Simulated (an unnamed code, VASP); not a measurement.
# AsN (honeycomb AsN monolayer): VASP beside the unnamed code, part 2 of 2

Aim: how closely do two programs agree when they are given the same cell, functional and k mesh? The cell is taken from a series of runs on this material, whose earlier steps may have relaxed, scaled, displaced or heated it; both programs get it as it stands.

VASP 6.6.1 and the unnamed code.

So far: Starting point; the unnamed code: relaxation, r2SCAN with D4.

### Step 3. VASP: single point, r2SCAN with D4

Level of this step: r2SCAN with D4; plane waves and PAW (N, As) (VASP).

The same cell, functional, mesh and smearing now go to VASP, with its own data sets and cutoff.

Lines of VASP's logs that name or quote its potential files are left out.

File INCAR:

```
SYSTEM = AsN
PREC = Accurate
ENCUT = 580
EDIFF = 1E-06
NELM = 120
ISMEAR = -1
SIGMA = 0.05
LREAL = .FALSE.
ALGO = Normal
METAGGA = R2SCAN
IVDW = 13
VDW_S6 = 1
VDW_S8 = 0.6018749
VDW_A1 = 0.51559235
VDW_A2 = 5.77342911
LASPH = .TRUE.
NBANDS = 11
LORBIT = 11
LWAVE = .FALSE.
LCHARG = .FALSE.
ISIF = 2
LDIPOL = .TRUE.
IDIPOL = 3
DIPOL = 0.5 0.5 0.368
LVHAR = .TRUE.
GGA_COMPAT = .FALSE.
EFERMI = MIDGAP
NELMDL = -8
LMIXTAU = .TRUE.
```

File POSCAR:

```
AsN
1.0
    2.9800000000      0.0000000000      0.0000000000
   -1.4900000000      2.5807560000      0.0000000000
    0.0000000000      0.0000000000     25.7400000000
N As
1 1
Direct
    0.6666666667      0.3333333333      0.3496503497
    0.3333333334      0.6666666666      0.3873348873
```

File KPOINTS:

```
Automatic mesh
0
Gamma
12 12 1
0 0 0
```

Potentials, in the order of the species: N and As (PBE family, release 64).

The run is started by

```bash
> mpirun -np 1 vasp_std
```

Numbers of over 12 decimals in the logs are rounded to 6 here.

Log:

```text
[banner, memory and clock lines left out]
running    1 mpi-ranks, on    1 nodes
 distrk:  each k-point on    1 cores,    1 groups
 distr:  one band on    1 cores,    1 groups

 POSCAR found type information on POSCAR N As
 POSCAR found :  2 types and       2 ions
|                                                                             |
|               ----> ADVICE to this user running VASP <----                  |
|                                                                             |
|     You enforced a specific xc type in the INCAR file but a different       |
|     [... a line on the potential file left out ...]
|     I HOPE YOU KNOW WHAT YOU ARE DOING!                                     |
|                                                                             |

 LDA part: xc-table for (None), standard interpolation
 POSCAR, INCAR and KPOINTS ok, starting setup
 FFT: planning ... GRIDC
 FFT: planning ... GRID_SOFT
 FFT: planning ... GRID
 WAVECAR not read
 entering main loop
       N       E                     dE             d eps       ncg     rms          rms(c)
DAV:   1     0.718137056985E+02    0.71814E+02   -0.34442E+03   418   0.668E+02
DAV:   2    -0.168559790840E+02   -0.88670E+02   -0.76483E+02   690   0.119E+02
DAV:   3    -0.265851614475E+02   -0.97292E+01   -0.96983E+01   571   0.608E+01
DAV:   4    -0.267823857304E+02   -0.19722E+00   -0.19687E+00   670   0.972E+00
DAV:   5    -0.267830289160E+02   -0.64319E-03   -0.64289E-03   566   0.414E-01
DAV:   6    -0.267830352921E+02   -0.63760E-05   -0.63753E-05   681   0.294E-02
DAV:   7    -0.267830352937E+02   -0.16457E-08   -0.17056E-08   570   0.698E-04
DAV:   8    -0.267830352938E+02   -0.50932E-10   -0.13626E-11   646   0.468E-05    0.783E+00
DAV:   9    -0.243961495655E+02    0.23869E+01   -0.16802E+01   596   0.201E+01    0.395E+00
DAV:  10    -0.236101890677E+02    0.78596E+00   -0.16110E+00   555   0.808E+00    0.226E+00
DAV:  11    -0.238060200282E+02   -0.19583E+00   -0.35048E-01   610   0.440E+00    0.692E-01
DAV:  12    -0.229628596951E+02    0.84316E+00   -0.23940E-01   520   0.382E+00    0.292E-01
DAV:  13    -0.231223122786E+02   -0.15945E+00   -0.35917E-02   487   0.177E+00    0.168E-01
DAV:  14    -0.229115757839E+02    0.21074E+00   -0.21522E-02   505   0.135E+00    0.116E-01
[...]
DAV:  46    -0.225959194548E+02    0.59081E-04   -0.21494E-05   604   0.493E-02    0.611E-02
DAV:  47    -0.225958811115E+02    0.38343E-04   -0.23257E-05   418   0.646E-02    0.596E-02
DAV:  48    -0.225959717691E+02   -0.90658E-04   -0.62278E-05   418   0.104E-01    0.550E-02
DAV:  49    -0.225960166143E+02   -0.44845E-04   -0.72082E-05   418   0.118E-01    0.507E-02
DAV:  50    -0.225956852095E+02    0.33140E-03   -0.56238E-04   418   0.298E-01    0.476E-02
DAV:  51    -0.225959017994E+02   -0.21659E-03   -0.52141E-04   418   0.197E-01    0.460E-02
DAV:  52    -0.225958719689E+02    0.29830E-04   -0.98380E-06   592   0.253E-02    0.459E-02
DAV:  53    -0.225958721939E+02   -0.22502E-06   -0.37446E-08   591   0.168E-03
   1 F= -.22710973E+02 E0= -.22710973E+02  d E =-.430038E-10
```

OUTCAR, selected parts (step 3):

```text
ion  position               nearest neighbor table
   1  0.667  0.333  0.350-   2 1.98   2 1.98   2 1.98
   2  0.333  0.667  0.387-   1 1.98   1 1.98   1 1.98

  LATTYP: Found a hexagonal cell.
 ALAT       =     2.9800000000
 C/A-ratio  =     8.6375838926

 Subroutine GETGRP returns: Found  6 space group operations
 (whereof  6 operations were pure point group operations)

The static configuration has the point symmetry C_3v.

 Found     19 irreducible k-points:

   k-points           NKPTS =     19   k-points in BZ     NKDIM =     19   number of bands    NBANDS=     11

   dimension x,y,z NGX =    24 NGY =   24 NGZ =  210
   dimension x,y,z NGXF=    48 NGYF=   48 NGZF=  420

   ENCUT  =  580.0 eV  42.63 Ry    6.53 a.u.   5.85  5.85 50.55*2*pi/ulx,y,z

   NELECT =      10.0000    total number of electrons

 k-points in reciprocal lattice and weights: Automatic mesh
   0.00000000  0.00000000  0.00000000       0.007
   0.08333333  0.00000000  0.00000000       0.042
   0.16666667  0.00000000  0.00000000       0.042
   0.25000000 -0.00000000  0.00000000       0.042
   0.33333333  0.00000000  0.00000000       0.042
   0.41666667  0.00000000  0.00000000       0.042
   0.50000000 -0.00000000  0.00000000       0.021
   0.08333333  0.08333333  0.00000000       0.042
   0.16666667  0.08333333  0.00000000       0.083
[...]
0.33333333  0.25000000  0.00000000       0.083
   0.33333333  0.33333333  0.00000000       0.014

 dipolmoment           0.000000      0.000000     -0.083689 electrons x Angstroem

 average (electrostatic) potential at core
       1 -76.3731       2 -64.5711

 E-fermi :  -4.2468

 k-point     1 :       0.0000    0.0000    0.0000
  band No.  band energies     occupation
      1     -23.7814      2.00000
      2     -13.3926      2.00000
      3      -6.8502      2.00000
      4      -6.8502      2.00000
      5      -5.7314      2.00000
      6      -2.4114      0.00000
      7       0.5252      0.00000
      8       1.1233      0.00000
      9       1.3480      0.00000
     10       1.3480      0.00000
    ...

 k-point     2 :       0.0833    0.0000    0.0000
  band No.  band energies     occupation
      1     -23.6553      2.00000
      2     -13.3346      2.00000
      3      -7.5970      2.00000
      4      -7.0154      2.00000
      5      -5.6344      2.00000
      6      -1.8760      0.00000
      7       0.6720      0.00000
      8       0.8759      0.00000
      9       1.2897      0.00000
     10       1.4842      0.00000
    ...

 k-point     3 :       0.1667    0.0000    0.0000
  band No.  band energies     occupation
      1     -23.2836      2.00000
      2     -13.2446      2.00000
      3      -8.9805      2.00000
      4      -7.4280      2.00000
      5      -5.4886      2.00000
      6      -1.2903      0.00000
      7       0.1467      0.00000
      8       1.2275      0.00000
      9       1.7673      0.00000
     10       1.7815      0.00000
    ...

  DFT-D4 for vdW energy calculation

  Edisp (eV):   -0.11510

  Total      -1.33560    -1.33560    -0.78204     0.00000    -0.00000     0.00000
  in kB     -10.80976   -10.80976    -6.32947     0.00000    -0.00000     0.00000
  external pressure =       -9.32 kB  Pullay stress =        0.00 kB

  energy-cutoff  :      580.00
  volume of cell :      197.96
      direct lattice vectors                 reciprocal lattice vectors
     2.980000000  0.000000000  0.000000000     0.335570470  0.193741679  0.000000000
    -1.490000000  2.580756000  0.000000000     0.000000000  0.387483358  0.000000000
     0.000000000  0.000000000 25.740000000     0.000000000  0.000000000  0.038850039

 POSITION                                       TOTAL-FORCE (eV/Angst)
 -----------------------------------------------------------------------------------
      1.49000      0.86025      9.00000         0.000000     -0.000000      0.831430
      0.00000      1.72050      9.97000        -0.000000      0.000000     -0.831430
 -----------------------------------------------------------------------------------
    total drift:                               -0.000000     -0.000006     -0.011753

  FREE ENERGIE OF THE ION-ELECTRON SYSTEM (eV)
  ---------------------------------------------------
  free  energy   TOTEN  =       -22.7109728682 eV

  energy  without entropy=      -22.7109728682  energy(sigma->0) =      -22.71097287

 vacuum level on the upper side and lower side of the slab         0.572         2.539

 total charge
# of ion       s       p       d       tot
------------------------------------------
    1        1.305   2.327   0.000   3.632
    2        1.269   1.344   0.121   2.734
--------------------------------------------------
tot          2.574   3.671   0.121   6.365

[... 3 further parts left out ...]
```

### Step 4. Comparison

Known differences besides the potentials themselves: VASP keeps PBE cores, the unnamed code makes them for the functional; the unnamed code cuts the interaction across the vacuum, VASP repeats the sheet with a dipole correction; the data sets differ in valence electrons: 20 a cell in the unnamed code, 10 in VASP; the data sets hold 20 valence electrons in the unnamed code (default PAW (the set named soft_2) files) and 10 in VASP; the cutoff is 500 eV in the unnamed code and 580 eV in VASP. Total energies have different zeros and are not compared.

Forces (eV/Å; atoms numbered as in POSCAR):

```tsv
atom	unnamed code x, y, z	VASP x, y, z
N1	0.000, 0.000, 0.891	0.000, 0.000, 0.831
As2	0.000, 0.000, -0.891	0.000, 0.000, -0.831
```

The forces differ by 35 meV/Å r.m.s., which is 7.2 % of the r.m.s. force of 0.48 eV/Å (both taken over all components). VASP's last cycles still show a density residual of 5e-03, so its state may not be settled.

### Step 5. Further runs

Further runs change the set-up of one program: the unnamed code's method, potentials or start, or VASP's data sets, cutoff or form of LDA. The table gives the unnamed code less VASP for each quantity, since a change that brings one quantity closer may part another.

```tsv
run	r.m.s. force difference (meV/Å)
as above	35
VASP with the data sets N and As_d	101
```

### Step 6. Summary of results

| Quantity | Value |
| --- | --- |
| r.m.s. force difference (single point, r2SCAN with D4) | 7.2 % of the r.m.s. force |

**Reading.** The r.m.s. force difference is 7.2 % of the r.m.s. force (single point, r2SCAN with D4), beyond the 3 % picked in this series as the mark of a large difference. Single point, r2SCAN with D4, VASP with the data sets N and As_d: r.m.s. force difference goes from 35 to 101 meV/Å. How closely two codes agree says nothing of how well the functional describes the real material.

[Lines on the potential files, build, host, timing and source positions are cut from VASP's logs without a mark.]

[Logs are printed without paths, hosts, clocks, repeated set-up lines and the standing remarks that a program may print on its own settings, such as how far it seeks lower states.]

[Hosts, paths, dates, database ids (printed as entryN), source tags and the programs' standing remarks are cut or masked in the printed files.]
